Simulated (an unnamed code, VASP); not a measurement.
# GeH (H-GeGe-H chair, 1 layer) in two plane-wave programs, part 2 of 2

One calculation is typed for both programs; each brings its own data sets. How far apart do they land? Of the first pair: The structure shown is the start of the unnamed-code relaxation below; VASP solves that cell, so the two are compared at the walk's first step.

VASP 6.6.1 and the unnamed code.

So far: Set-up; the unnamed code: relaxation, PBE.

**3. VASP: single point, PBE, start cell, pair 1**

Level of this step: PBE; plane waves and PAW (H, Ge_d) (VASP).

The same cell, functional, mesh and smearing now go to VASP, with its own data sets.

Lines of VASP's logs that name or quote its potential files are left out.

INCAR

```
SYSTEM = GeH
PREC = Accurate
ENCUT = 410
EDIFF = 1E-06
NELM = 120
ISMEAR = -1
SIGMA = 0.05
LREAL = .FALSE.
ALGO = Normal
GGA = PE
NBANDS = 21
LORBIT = 11
LWAVE = .FALSE.
LCHARG = .FALSE.
ISIF = 2
LDIPOL = .TRUE.
IDIPOL = 3
DIPOL = 0.5 0.5 0.5
LVHAR = .TRUE.
LASPH = .TRUE.
GGA_COMPAT = .FALSE.
EFERMI = MIDGAP
NELMDL = -8
```

POSCAR

```
GeH
1.0
    3.9600000000      0.0000000000      0.0000000000
   -1.9800000000      3.4294610000      0.0000000000
    0.0000000000      0.0000000000     18.8200000000
H Ge
2 2
Direct
    0.6666667153      0.3333334305      0.3985122210
    0.3333332847      0.6666665695      0.6014877790
    0.6666667153      0.3333334305      0.4787460149
    0.3333332847      0.6666665695      0.5212539851
```

KPOINTS

```
Automatic mesh
0
Gamma
12 12 1
0 0 0
```

The projector-augmented-wave data sets are H and Ge_d (PBE family, release 64).

Run with:

```console
mpirun -np 1 vasp_std
```

Numbers of over 12 decimals in the logs are rounded to 6 here.

The program printed:

```text
[banner, memory and clock lines left out]
running    1 mpi-ranks, on    1 nodes
 distrk:  each k-point on    1 cores,    1 groups
 distr:  one band on    1 cores,    1 groups

 POSCAR found type information on POSCAR H Ge
 POSCAR found :  2 types and       4 ions
 LDA part: xc-table for (Slater+PW92), standard interpolation
 POSCAR, INCAR and KPOINTS ok, starting setup
 FFT: planning ... GRIDC
 FFT: planning ... GRID_SOFT
 FFT: planning ... GRID
 WAVECAR not read
 entering main loop
       N       E                     dE             d eps       ncg     rms          rms(c)
DAV:   1     0.174953587662E+03    0.17495E+03   -0.14169E+04   949   0.154E+03
DAV:   2     0.663389092566E+01   -0.16832E+03   -0.16273E+03   966   0.324E+02
DAV:   3    -0.150034102740E+02   -0.21637E+02   -0.21556E+02  1036   0.127E+02
DAV:   4    -0.159448519251E+02   -0.94144E+00   -0.94080E+00  1016   0.303E+01
DAV:   5    -0.159916200796E+02   -0.46768E-01   -0.46766E-01  1107   0.647E+00
DAV:   6    -0.159929273322E+02   -0.13073E-02   -0.13072E-02  1148   0.904E-01
DAV:   7    -0.159929619622E+02   -0.34630E-04   -0.34630E-04  1169   0.149E-01
DAV:   8    -0.159929630771E+02   -0.11149E-05   -0.11149E-05  1097   0.242E-02    0.546E+00
DAV:   9    -0.155663929577E+02    0.42657E+00   -0.17518E-01  1054   0.348E+00    0.308E+00
DAV:  10    -0.153563249377E+02    0.21007E+00   -0.45746E-01   975   0.435E+00    0.437E-01
DAV:  11    -0.153485804965E+02    0.77444E-02   -0.57309E-02  1057   0.248E+00    0.213E-01
DAV:  12    -0.153464334771E+02    0.21470E-02   -0.71676E-03  1031   0.556E-01    0.120E-01
DAV:  13    -0.153449769243E+02    0.14566E-02   -0.10893E-03  1125   0.241E-01    0.466E-02
DAV:  14    -0.153446197911E+02    0.35713E-03   -0.85981E-04  1232   0.167E-01    0.446E-02
[...]
DAV:  18    -0.153453475869E+02   -0.25423E-04   -0.21392E-05  1039   0.262E-02    0.111E-02
DAV:  19    -0.153454329777E+02   -0.85391E-04   -0.14179E-05   779   0.244E-02    0.330E-03
DAV:  20    -0.153454816005E+02   -0.48623E-04   -0.89093E-06   810   0.172E-02    0.490E-03
DAV:  21    -0.153455265765E+02   -0.44976E-04   -0.45271E-06   809   0.118E-02    0.170E-03
DAV:  22    -0.153455414308E+02   -0.14854E-04   -0.12280E-06   878   0.697E-03    0.128E-03
DAV:  23    -0.153455531077E+02   -0.11677E-04   -0.59641E-07   767   0.450E-03    0.110E-03
DAV:  24    -0.153455543343E+02   -0.12266E-05   -0.10688E-07   814   0.297E-03    0.223E-04
DAV:  25    -0.153455548475E+02   -0.51323E-06   -0.17280E-08   712   0.100E-03
   1 F= -.15345555E+02 E0= -.15345555E+02  d E =-.167597E-07
```

OUTCAR, selected parts (step 3):

```text
ion  position               nearest neighbor table
   1  0.667  0.333  0.399-   3 1.51
   2  0.333  0.667  0.601-   4 1.51
   3  0.667  0.333  0.479-   1 1.51   4 2.42   4 2.42   4 2.42
   4  0.333  0.667  0.521-   2 1.51   3 2.42   3 2.42   3 2.42

  LATTYP: Found a hexagonal cell.
 ALAT       =     3.9600000000
 C/A-ratio  =     4.7525252525

 Subroutine GETGRP returns: Found 12 space group operations
 (whereof 12 operations were pure point group operations)

The static configuration has the point symmetry D_3d.

 Found     19 irreducible k-points:

   k-points           NKPTS =     19   k-points in BZ     NKDIM =     19   number of bands    NBANDS=     21

   dimension x,y,z NGX =    28 NGY =   28 NGZ =  126
   dimension x,y,z NGXF=    56 NGYF=   56 NGZF=  252

   ENCUT  =  410.0 eV  30.13 Ry    5.49 a.u.   6.54  6.54 31.07*2*pi/ulx,y,z

   NELECT =      30.0000    total number of electrons

 k-points in reciprocal lattice and weights: Automatic mesh
   0.00000000  0.00000000  0.00000000       0.007
   0.08333333 -0.00000000  0.00000000       0.042
   0.16666667 -0.00000000  0.00000000       0.042
   0.25000000 -0.00000000  0.00000000       0.042
   0.33333333 -0.00000000  0.00000000       0.042
   0.41666667 -0.00000000  0.00000000       0.042
   0.50000000 -0.00000000  0.00000000       0.021
   0.08333333  0.08333333  0.00000000       0.042
   0.16666667  0.08333333  0.00000000       0.083
[...]
0.33333333  0.25000000  0.00000000       0.083
   0.33333333  0.33333333  0.00000000       0.014

 dipolmoment           0.000000      0.000000     -0.000000 electrons x Angstroem

 average (electrostatic) potential at core
       1 -39.7244       2 -39.7244       3 -81.5210       4 -81.5210

 E-fermi :  -2.0978

 k-point     1 :       0.0000    0.0000    0.0000
  band No.  band energies     occupation
    ...
     11     -14.3984      2.00000
     12      -9.5796      2.00000
     13      -5.7886      2.00000
     14      -2.8409      2.00000
     15      -2.8409      2.00000
     16      -1.3943      0.00000
     17       0.6644      0.00000
     18       1.2347      0.00000
     19       1.2913      0.00000
     20       1.2913      0.00000
    ...

 k-point     2 :       0.0833   -0.0000    0.0000
  band No.  band energies     occupation
    ...
     11     -14.3230      2.00000
     12      -9.5742      2.00000
     13      -5.7901      2.00000
     14      -3.7078      2.00000
     15      -3.0130      2.00000
     16      -0.6403      0.00000
     17       0.7412      0.00000
     18       0.9940      0.00000
     19       1.5127      0.00000
     20       1.5734      0.00000
    ...

 k-point     3 :       0.1667   -0.0000    0.0000
  band No.  band energies     occupation
    ...
     11     -14.0993      2.00000
     12      -9.5841      2.00000
     13      -5.8060      2.00000
     14      -4.9229      2.00000
     15      -3.4039      2.00000
     16      -0.2708      0.00000
     17       0.9309      0.00000
     18       1.2340      0.00000
     19       1.9856      0.00000
     20       2.2525      0.00000
    ...

  Total        1.1052260      1.1052262      1.4816239      0.0000000      0.0000000      0.0000000
  in kB        6.9282090      6.9282107      9.2876938      0.0000000      0.0000000      0.0000000
  external PRESSURE =       7.7147045 kB  Pullay stress =       0.0000000 kB

  energy-cutoff  :      410.00
  volume of cell :      255.59
      direct lattice vectors                 reciprocal lattice vectors
     3.960000000  0.000000000  0.000000000     0.252525253  0.145795505  0.000000000
    -1.980000000  3.429461000  0.000000000     0.000000000  0.291591011  0.000000000
     0.000000000  0.000000000 18.820000000     0.000000000  0.000000000  0.053134963

 POSITION                                       TOTAL-FORCE (eV/Angst)
 -----------------------------------------------------------------------------------
      1.98000      1.14315      7.50000        -0.000000      0.000000     -0.587054
     -0.00000      2.28631     11.32000        -0.000000     -0.000000      0.587054
      1.98000      1.14315      9.01000         0.000000      0.000000      0.699126
     -0.00000      2.28631      9.81000        -0.000000     -0.000000     -0.699126
 -----------------------------------------------------------------------------------
    total drift:                                0.000000     -0.000000      0.000000

  FREE ENERGIE OF THE ION-ELECTRON SYSTEM (eV)
  ---------------------------------------------------
  free  energy   TOTEN  =       -15.3455548475 eV

  energy  without entropy=      -15.3455548308  energy(sigma->0) =      -15.34555484

 vacuum level on the upper side and lower side of the slab         1.718         1.718

 total charge
# of ion       s       p       d       tot
------------------------------------------
    1        0.553   0.014   0.000   0.567
    2        0.553   0.014   0.000   0.567
    3        1.101   1.384  10.041  12.526
    4        1.101   1.384  10.041  12.526
--------------------------------------------------
tot          3.307   2.796  20.082  26.185

[... 3 further parts left out ...]
```

**4. Differences**

Known differences besides the potentials themselves: the cutoff is 420 eV in the unnamed code and 410 eV in VASP. Total energies have different zeros and are not compared.

Forces (eV/Å; atoms numbered as in POSCAR):

```
atom       unnamed x, y, z          VASP x, y, z
  H1  0.000, 0.000, -0.615  0.000, 0.000, -0.587
  H2   0.000, 0.000, 0.615   0.000, 0.000, 0.587
 Ge3   0.000, 0.000, 0.720   0.000, 0.000, 0.699
 Ge4  0.000, 0.000, -0.720  0.000, 0.000, -0.699
```

The forces differ by 14 meV/Å r.m.s., which is 3.8 % of the r.m.s. force of 0.373 eV/Å (both taken over all components). Where the cell holds vacuum, a pressure given here is an average over it and none of the material.

**5. The unnamed code: relaxation, PBE**

This run makes the geometry at which the two programs are then compared.

The structure compared here is the end of the unnamed-code relaxation.

This is the run of step 2 again, met here at its other cell.

**6. VASP: single point, PBE, cell relaxed in part, pair 2**

The same cell, functional, mesh and smearing now go to VASP, with its own data sets.

INCAR: that of step 3 with these lines changed.

```diff
@@ -2,3 +2,3 @@
 PREC = Accurate
-ENCUT = 410
+ENCUT = 500
 EDIFF = 1E-06
```

POSCAR

```
GeH
1.0
    4.0708041302      0.0000000000      0.0000000000
   -2.0354020651      3.5254197906      0.0000000000
    0.0000000000      0.0000000000     18.8200000000
H Ge
2 2
Direct
    0.6666666667      0.3333333333      0.3980128333
    0.3333333333      0.6666666667      0.6019871654
    0.6666666667      0.3333333333      0.4804583515
    0.3333333333      0.6666666667      0.5195416498
```

KPOINTS is that of step 3.

Run with:

```console
mpirun -np 1 vasp_std
```

The program printed:

```text
[... set-up lines as in an earlier step ...]
 entering main loop
       N       E                     dE             d eps       ncg     rms          rms(c)
DAV:   1     0.176287306953E+03    0.17629E+03   -0.15118E+04   939   0.162E+03
DAV:   2     0.633454056490E+01   -0.16995E+03   -0.16439E+03   944   0.322E+02
DAV:   3    -0.150160999746E+02   -0.21351E+02   -0.21267E+02  1029   0.129E+02
DAV:   4    -0.159548496284E+02   -0.93875E+00   -0.93777E+00   994   0.311E+01
[...]
DAV:  23    -0.154121418093E+02   -0.79938E-05   -0.40456E-07   841   0.514E-03    0.689E-04
DAV:  24    -0.154121440033E+02   -0.21940E-05   -0.92918E-08   799   0.209E-03    0.194E-04
DAV:  25    -0.154121442866E+02   -0.28327E-06   -0.19006E-08   682   0.129E-03
   1 F= -.15412144E+02 E0= -.15412144E+02  d E =-.944066E-06
```

Parts of OUTCAR (step 6):

```text
  Total       -0.0779621     -0.0779621     -0.1482002     -0.0000000      0.0000000     -0.0000000
  in kB       -0.4624697     -0.4624697     -0.8791214     -0.0000000      0.0000000     -0.0000000
  external PRESSURE =      -0.6013536 kB  Pullay stress =       0.0000000 kB

 POSITION                                       TOTAL-FORCE (eV/Angst)
 -----------------------------------------------------------------------------------
      2.03540      1.17514      7.49060         0.000000     -0.000000      0.025953
     -0.00000      2.35028     11.32940         0.000000      0.000000     -0.025953
      2.03540      1.17514      9.04223        -0.000000      0.000000     -0.018538
     -0.00000      2.35028      9.77777         0.000000      0.000000      0.018538
 -----------------------------------------------------------------------------------
    total drift:                                0.000000     -0.000000     -0.000028

  FREE ENERGIE OF THE ION-ELECTRON SYSTEM (eV)
  ---------------------------------------------------
  free  energy   TOTEN  =       -15.4121442866 eV

  energy  without entropy=      -15.4121433425  energy(sigma->0) =      -15.41214381

[... 1 part as in an earlier step ...]

[... 2 further parts left out ...]
[key lines of the parts left out:]
E-fermi :  -2.7523
```

**7. Differences**

What differs besides the data sets and the points named for the pairs above, as far as they apply: the cutoff is 420 eV in the unnamed code and 500 eV in VASP; the unnamed code's pressure holds a Pulay correction, VASP's none. Total energies have different zeros and are not compared.

The two programs side by side:

| quantity | unnamed code | VASP | difference |
| --- | --- | --- | --- |
| pressure (GPa) | 0.00 | -0.06 | +0.06 |
| gap on the k mesh (eV) | 1.008 | 1.013 | -0.005 |

The largest component of a force difference here is 27 meV/Å. A gap on the mesh is an upper bound, since the band edges may lie between its points. Where the cell holds vacuum, a pressure given here is an average over it and none of the material.

**8. Summary of results**

```
r.m.s. force difference (single point, PBE, start cell, pair 1)           : 3.8 % of the r.m.s. force
r.m.s. force difference (single point, PBE, cell relaxed in part, pair 2) : 15 meV/Å
```

What this shows: The r.m.s. force difference is 15 meV/Å (single point, PBE, cell relaxed in part, pair 2), beyond the 12 meV/Å picked in this series as the mark of a large difference. What causes the difference of the single point, PBE, start cell, pair 1 pair stays open here. What causes the difference of the single point, PBE, cell relaxed in part, pair 2 pair stays open here. Such differences can come from data sets, numerical settings and the points named under the comparisons, not from the functional's error against experiment.

[Lines on the potential files, build, host, timing and source positions are cut from VASP's logs without a mark.]

[Logs are printed without paths, hosts, clocks, repeated set-up lines and the standing remarks that a program may print on its own settings, such as how far it seeks lower states.]

[Hosts, paths, dates, database ids (printed as entryN), source tags and the programs' standing remarks are cut or masked in the printed files.]

[VASP runs that did not converge can be left out without a line of their own.]
